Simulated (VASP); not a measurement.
OSZICAR of a VASP run on Ni (fcc):

File OSZICAR:
```
       N       E                     dE             d eps       ncg     rms          rms(c)
DAV:   1     0.185693638177E+02    0.18569E+02   -0.40853E+03 23204   0.115E+03
DAV:   2    -0.611889387384E+01   -0.24688E+02   -0.23884E+02 22527   0.150E+02
DAV:   3    -0.644124056380E+01   -0.32235E+00   -0.32164E+00 25201   0.222E+01
DAV:   4    -0.644420437336E+01   -0.29638E-02   -0.29634E-02 25049   0.189E+00
DAV:   5    -0.644428296593E+01   -0.78593E-04   -0.78591E-04 25239   0.258E-01    0.949E+00
DAV:   6    -0.584662502356E+01    0.59766E+00   -0.18314E+01 23525   0.679E+01    0.654E+00
DAV:   7    -0.547162256672E+01    0.37500E+00   -0.34308E+00 23604   0.272E+01    0.190E+00
DAV:   8    -0.546064844901E+01    0.10974E-01   -0.64710E-02 25223   0.277E+00    0.856E-01
DAV:   9    -0.545897277168E+01    0.16757E-02   -0.19549E-03 32297   0.494E-01    0.416E-01
DAV:  10    -0.545902181434E+01   -0.49043E-04   -0.25603E-04 24543   0.177E-01    0.311E-01
DAV:  11    -0.545920287318E+01   -0.18106E-03   -0.31570E-03 25097   0.669E-01    0.596E-02
DAV:  12    -0.545922061758E+01   -0.17744E-04   -0.72447E-05 25143   0.108E-01    0.290E-02
DAV:  13    -0.545922022807E+01    0.38951E-06   -0.19607E-06 17014   0.229E-02
   1 F= -.54592202E+01 E0= -.54593832E+01  d E =0.488768E-03  mag=     0.6041
```

Which electronic solver shows in the log?

It is blocked Davidson (ALGO = Normal, or the opening steps of other solvers). The INCAR had ALGO = Normal.

How was spin treated?

Collinear spin (ISPIN = 2): the summary line carries one mag value, 0.60 μB in the cell.

Can the final energy be trusted as converged?

Self-consistency was reached. It stopped with EDIFF = 1E-6, NELM = 100 (PBE GGA, plane waves, VASP's PBE PAW potentials (set 64)).

The compound is Ni in the fcc structure. The cell was not relaxed at this level: its lattice is slightly strained from cubic to face-centred orthorhombic, with one atom per primitive cell. The run is one of a series of settings (MAGMOM = 0.16 against the base run), some of them coarse on purpose.
